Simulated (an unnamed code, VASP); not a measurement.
# PtSe2 in two plane-wave programs, part 2 of 2

Wanted: the spread between two codes on one cell, functional and k mesh. The cell is taken from a series of runs on this material, whose earlier steps may have relaxed, scaled, displaced or heated it; both programs get it as it stands.

VASP 6.6.1 and the unnamed code.

So far: Starting point; VASP: zone-centre phonons, PBE, pair 1.

## 3. The unnamed code: zone-centre phonons, PBE, pair 1

Level of this step: the unnamed code beside VASP: Kohn-Sham DFT, plane waves, PBE (unnamed code).

The unnamed code runs on its PAW soft_1 files.

The same cell, functional and mesh now go to the unnamed code, which takes its cutoff from its data sets.

Input file input.yaml:

```yaml
crystal:
  lattice:
    - [3.7106739225, 0.0, 0.0]
    - [-1.8553369612, 3.213537882, 0.0]
    - [0.0, 0.0, 29.9272]
  atoms:
    - { symbol: Pt, position: [0.0, 0.0, 0.3341441899] }
    - { symbol: Se, position: [0.3333333333, 0.6666666667, 0.3785491706] }
    - { symbol: Se, position: [0.6666666667, 0.3333333333, 0.2897392092] }
  periodic: [true, true, false]
kpoints:
  mp_grid: { grid: [9, 9, 1] }
hamiltonian:
  xc: pbe
  pseudopotentials: { kind: paw, paw: { folder: soft_1 } }
scf:
  occupations: { method: fixed }
output:
  eigenvalues: true
phonons:
  method: dfpt
```

Run with:

```bash
$ dft run input.yaml --threads 4 --pin off --max-ram 16384MiB --backend cpu --events-out ev --progress --plain --runs-dir out
```

Numbers of over 12 decimals in the logs are rounded to 6 here.

Log:

```text
Warning: crystal.symmetry: narrowed to the stabiliser of the run's FFT grids — unitary ops 12 → 6. A phonons.method: dfpt run fills in the rows of the dynamical matrix that it does not solve by its symmetry operations, which is exact only for operations that map its FFT grids onto themselves: filled in by any other, the frequencies could depend on the order in which like atoms are typed, or, by more than the grids' own error, on where the crystal sits among the grids' points. Excluded: 6 operations. The run can therefore solve more perturbations, solve them on more k-points, or both, and cost more. [rest of the remark cut]
Engine: dft, aarch64-unknown-linux-gnu
Pseudopotentials: kind: paw
Pseudopotential: Pt, paw, valence charge 18, recommended cutoff 420 eV (normal), soft_1/Pt.paw
Pseudopotential: Se, paw, valence charge 16, recommended cutoff 420 eV (normal), soft_1/Se.paw
Functional definition: PBE
  parameter kappa = 0.804
  parameter beta = 0.066725
  exchange = pbe_x(kappa = kappa, mu = beta*pi^2/3)
  correlation = pbe_c(beta = beta)
Crystal: 3 atoms, lattice volume = 356.864 Å³
Basis set: ecut = 420 eV, 7049 PW (Γ), exchange–correlation on 50×50×432 points (8 copies of the dense FFT grid, shifted against one another)
Bands: 30, of which v1, the nominal top of the filled ones, is band 25 counted from 1 (24 counted from 0)
Symmetry: 12 space group operations
k-points: 25 of 81 (irreducible under 2 space group operations, time reversal used)
Non-local potential: Pt, projectors of the file, l = 0: 3, l = 1: 2, l = 2: 2, l = 3: 1
Non-local potential: Se, projectors of the file, l = 0: 2, l = 1: 2, l = 2: 3, l = 3: 1
PAW form: soft (Blöchl's): semilocal exchange-correlation on the pseudo side does not see the compensation charge
PAW one-centre angular grid: Pt, 590 points (default); XC on 64 Gauss nodes
PAW one-centre angular grid: Se, 590 points (default); XC on 64 Gauss nodes
Initial density: superposition of atomic densities (neutral atoms: chi_scale 0, normalization atom)
Initial wavefunctions: pseudopotential atomic-orbital guess
Functional: x = pbe(κ = 0.804, μ = 0.219515), c = pbe(β = 0.066725)
SCF iter   1: F=—  HF=-23464.876396 eV  |F-HF|=—  |Δ(HF+E_count)|=         —  Δρ=3.39e-2  dr2=4.49e0  ethr=3.10e-3  ⟨swp⟩=6.1  Hψ=3122  notcnv=0  defer=74
preconditioner: auto → Resta (q_TF=auto, 1.966 Å⁻¹)  ε∞=2.0  [insulator: Δε(μ)=1.609 eV  Ē_g=9.302 eV  n_scr=24 (ndim 8)  ℏωp=9.2 eV  f_vac=0.786  ε∞_Penn≈2.0  vacuum switching on, ρ_ref=6.3e-3 e/Å³]
SCF iter   2: F=—  HF=-23464.702634 eV  |F-HF|=—  |Δ(HF+E_count)|=   1.74e-1  Δρ=2.13e-2  dr2=3.34e0  ethr=3.10e-3  ⟨swp⟩=4.2  Hψ=2037  notcnv=0  defer=75
SCF iter   3: F=—  HF=-23464.080679 eV  |F-HF|=—  |Δ(HF+E_count)|=   6.22e-1  Δρ=8.19e-3  dr2=9.46e-2  ethr=3.10e-3  ⟨swp⟩=3.0  Hψ=1487  notcnv=0  defer=75
SCF iter   4: F=—  HF=-23464.063997 eV  |F-HF|=—  |Δ(HF+E_count)|=   1.67e-2  Δρ=7.18e-4  dr2=8.51e-4  ethr=1.89e-4  ⟨swp⟩=3.0  Hψ=1481  notcnv=0  defer=75
SCF iter   5: F=—  HF=-23464.063919 eV  |F-HF|=—  |Δ(HF+E_count)|=   7.85e-5  Δρ=2.27e-4  dr2=1.47e-4  ethr=1.70e-6  ⟨swp⟩=3.6  Hψ=1726  notcnv=0  defer=75
SCF iter   6: F=—  HF=-23464.063981 eV  |F-HF|=—  |Δ(HF+E_count)|=   6.22e-5  Δρ=7.28e-5  dr2=2.23e-5  ethr=2.94e-7  ⟨swp⟩=4.0  Hψ=1854  notcnv=0  defer=75
SCF iter   7: F=—  HF=-23464.063982 eV  |F-HF|=—  |Δ(HF+E_count)|=   1.24e-6  Δρ=1.81e-5  dr2=1.47e-6  ethr=4.46e-8  ⟨swp⟩=2.8  Hψ=1351  notcnv=0  defer=75
SCF iter   8: F=—  HF=-23464.064085 eV  |F-HF|=—  |Δ(HF+E_count)|=   1.03e-4  Δρ=6.16e-6  dr2=8.12e-8  ethr=2.94e-9  ⟨swp⟩=3.0  Hψ=1642  notcnv=0  defer=75
SCF iter   9: F=—  HF=-23464.064085 eV  |F-HF|=—  |Δ(HF+E_count)|=   9.36e-8  Δρ=1.80e-6  dr2=1.45e-8  ethr=1.62e-10  ⟨swp⟩=4.0  Hψ=1846  notcnv=0  defer=75
SCF iter  10: F=-23464.064085 eV  HF=-23464.064085 eV  |F-HF|=1.09e-9  |Δ(HF+E_count)|=   4.75e-9  Δρ=1.62e-7  dr2=9.94e-11  ethr=1.00e-12  ⟨swp⟩=25.3  Hψ=8522  notcnv=0
SCF 1 converged in 10 iterations: F = -23464.064085 eV  dr2 = 9.94e-11
  greatest PAW one-centre occupation: 1.000 electrons in one spin orbital (limit 2), on the Pt atom at site 0 (counted from 0), in its partial waves of l = 0
DFPT response loops at Γ: preconditioner auto → none (the input reference at scf.mixing.eps_inf says where Resta's filter doesn't serve); β = 0.50; Broyden in place of MSR1
SCF converged after 10 iterations
Free energy (F): -23464.064085 eV
Harris-Foulkes:  -23464.064085 eV  (|F-HF|=1.09e-9)
Internal energy: -23464.064085 eV  (E = F + TS)
E sigma→0 (E₀):  -23464.064085 eV
Fermi energy:    -5.649254 eV
--- Per-component energies (eV) ---
  E_band       = -1846.527406
  E_kinetic    = 816.130065
  E_local      = -123654.445955  (includes V_loc(G=0)·N_el)
  E_nonlocal   = -504.477028
  E_hartree    = 61321.345707
  E_xc         = -401.984856
  E_vxc        = -451.381089  (∫ρ·V_xc dr)
  E_paw        = -13744.473687  (= ΣΔE_a)
  E_vpaw       = -695.044966  (= ΣTr[D̂ρ^β])
  E_aug_tail   = 0.000382  (compensation charges beyond the density's cutoff)
  E_ewald      = 52703.841286
  E_smearing   = -0.000000  (= −TS)
  E_closure    = 0.000000  (closes the sum)
  Σ components = -23464.064085   (vs F -23464.064085, Δ=0.00e0)
--- Band table (eV; the first three rows and the last of 25) ---
  k-point 0: bands = [... 21 lower, -6.9594, -6.3254, -5.6493, -5.6493, -2.7112, -2.7112, -1.1604 (-1.1604°), -0.4373, ... 1 higher]
  k-point 1: bands = [... 21 lower, -7.3468, -6.1091, -5.7499, -5.6526, -3.4901, -2.8934, -0.7322 (-0.7324°), -0.2395, ... 1 higher]
  k-point 2: bands = [... 21 lower, -7.8358, -6.0801, -5.9076, -5.8736, -4.2988, -3.1080, -0.0182 (-0.0188°), 0.1298, ... 1 higher]
  k-point 24: bands = [... 21 lower, -7.8240, -7.3076, -6.9518, -5.9430, -4.1656, -3.4682, 0.4130 (0.4131°), 0.9675, ... 1 higher]
  ° read free of the cell's end (the report's vacuum.weakly_bound_levels)
--- Phonons (Γ-DFPT): 6 representative perturbations + reference, on 25 of 81 k-points (Σ response iterations 29) ---
  ASR residual: 1.416e-4 → 0.000e0 eV/Å²; symmetrization residual: 8.730e-5 eV/Å²
  The last average, over the group as it would stand without the narrowing to the FFT grids, took up to 3.019e-6 eV/Å² of the zone centre's force constants
  ASR residual per site (eV/Å²): 1.42e-4 8.75e-5 8.51e-5
  Γ frequencies (cm⁻¹): 0.00 0.00 0.00 171.30 171.30 198.96 218.94 218.94 223.50
  non-analytic LO–TO correction: not included (Born effective charges unavailable; polar crystals: no LO–TO splitting at Γ)
```

The job ended after 54 s (4 threads of Arm Neoverse V2, shared host; peak memory 1.3 GiB).

In the SCF lines HF is the Harris–Foulkes energy and dr2 the Hartree energy of the density residual, in eV; the loop may stop once dr2 is under the threshold and the program's other checks hold. Hψ counts applications of the Hamiltonian.

## 4. Comparison

Known differences besides the potentials themselves: fixed occupations in the unnamed code, narrow Gaussian smearing in VASP; the unnamed code cuts the interaction across the vacuum, VASP repeats the sheet without a dipole correction; the data sets hold 50 valence electrons in the unnamed code (on its PAW soft_1 files) and 22 in VASP; the cutoff is 420 eV in the unnamed code and 500 eV in VASP. Total energies have different zeros and are not compared.

The two programs side by side:

| quantity | unnamed code | VASP | difference |
| --- | --- | --- | --- |
| optical mode 1 to 2 (cm⁻¹) | 171.3 | 171.3 | -0.03 % |
| optical mode 3 (cm⁻¹) | 199.0 | 199.4 | -0.21 % |
| optical mode 4 to 5 (cm⁻¹) | 218.9 | 219.4 | -0.20 % |
| optical mode 6 (cm⁻¹) | 223.5 | 224.0 | -0.24 % |

Modes are paired by rising frequency, not by their patterns, so a pair may set unlike modes beside each other; they are those without the splitting of longitudinal modes. Where the cell holds vacuum, a pressure given here is an average over it and none of the material.

## 5. VASP: zone-centre phonons, PBE, pair 2

Second derivatives magnify differences that forces hide, and they need a tight electronic threshold.

Input file INCAR:

```
SYSTEM = PtSe2
PREC = Accurate
ENCUT = 500
EDIFF = 1E-08
NELM = 120
ISMEAR = 0
SIGMA = 0.01
LREAL = .FALSE.
ALGO = Normal
GGA = PE
NBANDS = 17
LASPH = .TRUE.
LORBIT = 11
LWAVE = .FALSE.
LCHARG = .FALSE.
ISIF = 2
IBRION = 8
GGA_COMPAT = .FALSE.
EFERMI = MIDGAP
NELMDL = -8
KPAR = 2
```

Input file POSCAR:

```
PtSe2
1.0
    3.6731923677      0.0000000000      0.0000000000
   -1.8365961838      3.2459978606      0.0000000000
    0.0000000000      0.0000000000     29.9272000000
Pt Se
1 2
Direct
    0.0000000000      0.0000000000      0.3341441899
    0.3311323908      0.6622647817      0.3785544470
    0.6688676092      0.3377352183      0.2897339328
```

Input file KPOINTS:

```
Automatic mesh
0
Gamma
9 9 1
0 0 0
```

The projector-augmented-wave data sets are Pt and Se (PBE family, release 64).

Run with:

```bash
$ mpirun -np 2 vasp_std
```

Log:

```text
[... set-up lines as in an earlier step ...]
 entering main loop
       N       E                     dE             d eps       ncg     rms          rms(c)
DAV:   1     0.172615498836E+03    0.17262E+03   -0.65467E+03   850   0.869E+02
DAV:   2     0.435802397091E+01   -0.16826E+03   -0.16034E+03  1449   0.155E+02
DAV:   3    -0.148347327971E+02   -0.19193E+02   -0.19098E+02  1075   0.680E+01
DAV:   4    -0.151310029331E+02   -0.29627E+00   -0.29576E+00  1152   0.101E+01
[...]
DAV:  30    -0.142852519446E+02   -0.12637E-06   -0.18176E-09   837   0.198E-04    0.219E-04
DAV:  31    -0.142852519960E+02   -0.51393E-07   -0.19773E-10   870   0.143E-04    0.204E-05
DAV:  32    -0.142852520002E+02   -0.42337E-08    0.69195E-10   898   0.498E-05
   1 F= -.14285252E+02 E0= -.14285252E+02  d E =0.000000E+00
 Linear response reoptimize wavefunctions to high precision
DAV:   1    -0.142852520082E+02   -0.80001E-08    0.72788E-10   729   0.248E-05
DAV:   2    -0.142852520082E+02    0.45475E-11    0.77906E-10   926   0.588E-06
 Linear response DOF=           6
 Linear response progress:
[...]
RMM:   9    -0.752848644625E-01    0.23174E-06    0.28838E-09  1555   0.143E-04    0.387E-05
RMM:  10    -0.752848123757E-01    0.52087E-07    0.29142E-09  1542   0.847E-05    0.124E-05
RMM:  11    -0.752848212739E-01   -0.88982E-08   -0.18495E-08  1570   0.378E-05    0.504E-06
 first order change of Fermi-energy  -0.88883E+00
 force on displaced ion       2 direction 2 :  -0.000  -8.006   0.064
 Linear response progress:
  Degree of freedom:   6/  6
       N       E                     dE             d eps       ncg     rms          rms(c)
RMM:   1    -0.115859088172E+00   -0.11586E+00    0.54451E-02  1963   0.146E+00
RMM:   2    -0.114708520824E+00    0.11506E-02   -0.21185E-03  1374   0.247E-01    0.162E-01
RMM:   3    -0.114520788526E+00    0.18773E-03   -0.17874E-04  1532   0.624E-02    0.998E-02
RMM:   4    -0.114455590804E+00    0.65198E-04   -0.17063E-04  1536   0.630E-02    0.334E-02
[...]
RMM:  17    -0.114479927897E+00   -0.18758E-07   -0.10259E-07  1603   0.357E-05    0.315E-06
RMM:  18    -0.114479933174E+00   -0.52771E-08   -0.11868E-07  1600   0.289E-05    0.131E-06
RMM:  19    -0.114479942055E+00   -0.88810E-08   -0.76900E-08  1533   0.222E-05    0.948E-07
 first order change of Fermi-energy   0.17615E+00
 force on displaced ion       2 direction 3 :   0.000   0.062  -9.799
 Linear response finished
```

OUTCAR, selected parts (step 5):

```text
  Total        1.0676327      0.2836961     -0.0154724      0.0000000      0.0004009      0.0000000
  in kB        4.7937399      1.2738140     -0.0694721      0.0000000      0.0018000      0.0000000
  external PRESSURE =       1.9993606 kB  Pullay stress =       0.0000000 kB

 POSITION                                       TOTAL-FORCE (eV/Angst)
 -----------------------------------------------------------------------------------
      0.00000      0.00000     10.00000         0.000000      0.000000      0.000000
     -0.00000      2.14971     11.32907         0.000000      0.000233     -0.000625
      1.83660      1.09629      8.67093        -0.000000     -0.000233      0.000625
 -----------------------------------------------------------------------------------
    total drift:                                0.000000     -0.000001     -0.000020

[... 2 further parts left out ...]
```

## 6. The unnamed code: zone-centre phonons, PBE, pair 2

The same cell, functional and mesh now go to the unnamed code, which takes its cutoff from its data sets.

The cell is taken from a series of runs on this material, whose earlier steps may have relaxed, scaled, displaced or heated it; both programs get it as it stands.

input.yaml, the sections that differ from step 3:

```yaml
crystal:
  lattice:
    - [3.6731923677, 0.0, 0.0]
    - [-1.8365961838, 3.2459978606, 0.0]
    - [0.0, 0.0, 29.9272]
  atoms:
    - { symbol: Pt, position: [0.0, 0.0, 0.3341441899] }
    - { symbol: Se, position: [0.3311323909, 0.6622647817, 0.378554447] }
    - { symbol: Se, position: [0.6688676091, 0.3377352183, 0.2897339328] }
  periodic: [true, true, false]
# kpoints, hamiltonian, scf, output, phonons: as in step 3
```

Run with:

```bash
$ dft run input.yaml --threads 4 --pin off --max-ram 16384MiB --backend cpu --events-out ev --progress --plain --runs-dir out
```

Log:

```text
[...]
Crystal: 3 atoms, lattice volume = 356.827 Å³
Basis set: ecut = 420 eV, 7001 PW (Γ), exchange–correlation on 50×50×432 points (8 copies of the dense FFT grid, shifted against one another)
Bands: 30, of which v1, the nominal top of the filled ones, is band 25 counted from 1 (24 counted from 0)
Symmetry: 4 space group operations
[...]
k-point 24: bands = [... 21 lower, -7.7553, -7.3506, -6.9416, -5.9324, -4.1883, -3.4101, 0.3323 (0.3324°), 0.9720, ... 1 higher]
  ° read free of the cell's end (the report's vacuum.weakly_bound_levels)
[...]
ASR residual: 3.799e-4 → 0.000e0 eV/Å²; symmetrization residual: 2.229e-5 eV/Å²
[...]
ASR residual per site (eV/Å²): 3.80e-4 1.04e-4 1.07e-4
  Γ frequencies (cm⁻¹): 0.00 0.00 0.00 170.17 172.20 198.97 216.88 220.59 223.49
[...]
[key lines of the parts left out:]
SCF converged after 11 iterations
Free energy (F): -23464.060053 eV
Fermi energy:    -5.574377 eV
```

Run time: 71 s. Hardware: 4 threads of Arm Neoverse V2, shared host; peak memory 1.3 GiB.

## 7. Comparison

What differs besides the data sets and the points named for the pairs above, as far as they apply: the data sets hold 50 valence electrons in the unnamed code (on its PAW soft_1 files) and 22 in VASP. Total energies have different zeros and are not compared.

Compared:

```csv
quantity,unnamed code,VASP,difference
optical mode 1 (cm⁻¹),170.2,170.2,-0.04 %
optical mode 2 (cm⁻¹),172.2,172.3,-0.05 %
optical mode 3 (cm⁻¹),199.0,199.5,-0.24 %
optical mode 4 (cm⁻¹),216.9,217.4,-0.24 %
optical mode 5 (cm⁻¹),220.6,221.1,-0.22 %
optical mode 6 (cm⁻¹),223.5,224.1,-0.26 %
```

Modes are paired by rising frequency, not by their patterns, so a pair may set unlike modes beside each other; they are those without the splitting of longitudinal modes. Where the cell holds vacuum, a pressure given here is an average over it and none of the material.

## 8. Summary of results

| Item | Value |
| --- | --- |
| r.m.s. difference of the optical zone-centre modes, each program's sorted by frequency (zone-centre phonons, PBE, pair 1) | 0.38 cm⁻¹ |
| r.m.s. difference of the optical zone-centre modes, each program's sorted by frequency (zone-centre phonons, PBE, pair 2) | 0.43 cm⁻¹ |

The r.m.s. difference of the optical zone-centre modes, each program's sorted by frequency is 0.38 cm⁻¹ (zone-centre phonons, PBE, pair 1). The data sets hold unlike numbers of valence electrons (50 in the unnamed code and 22 in VASP), so part of the differences may come from the potentials. How closely two codes agree says nothing of how well the functional describes the real material.

[Lines on the potential files, build, host, timing and source positions are cut from VASP's logs without a mark.]

[Logs are printed without paths, hosts, clocks, repeated set-up lines and the standing remarks that a program may print on its own settings, such as how far it seeks lower states.]

[Hosts, paths, dates, database ids (printed as entryN), source tags and the programs' standing remarks are cut or masked in the printed files.]

[VASP runs that did not converge can be left out without a line of their own.]
